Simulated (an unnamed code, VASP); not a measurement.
**One calculation of GaAsCl2, two programs**

```
CELL_PARAMETERS angstrom
4.32212 0.00000 0.00000
-2.16106 3.56482 0.00000
0.00000 0.00000 34.30667
ATOMIC_POSITIONS crystal
Ga 0.34211 0.68421 0.47710
As 0.68036 0.36071 0.45667
Cl 0.31177 0.62354 0.53979
Cl 0.66577 0.33154 0.39284
```

Change from the starting cell: strain along x +0.050, atoms relaxed.

Alike in both runs: functional PBE; dispersion D3(BJ); k mesh 9 × 9 × 1; occupations gaussian, width 0.02 eV; no spin polarisation.

The unnamed code relaxed the structure, and its values are those at the end. VASP's run is a single point on that final structure, the one shown.

|  | VASP | unnamed code |
| --- | --- | --- |
| version | VASP 6.6.1 | unnamed code |
| potentials or method | VASP PAW PBE potentials, release 64 (Ga_d, As, Cl) | scalar-relativistic, plane waves, PAW |
| plane-wave cutoff (eV) | 520 | 420 |
| valence electrons in the cell | 32 | 42 |

|  | VASP | unnamed code | unnamed code less VASP |
| --- | --- | --- | --- |
| gap on the k mesh at the Fermi level (eV) | 0.57 | 0.56 | -0.003 |
| least direct gap on the mesh (eV) | 0.57 | 0.56 | -0.003 |
| rms of the force components (eV/Å) | 0.011 | 0.001 | -0.0099 |

The functional is the same, so the differences come from potentials, cutoffs and numerics. The two sets of potentials don't hold the same shells in valence. The unnamed code warned: «stress_scf_threshold_loose».
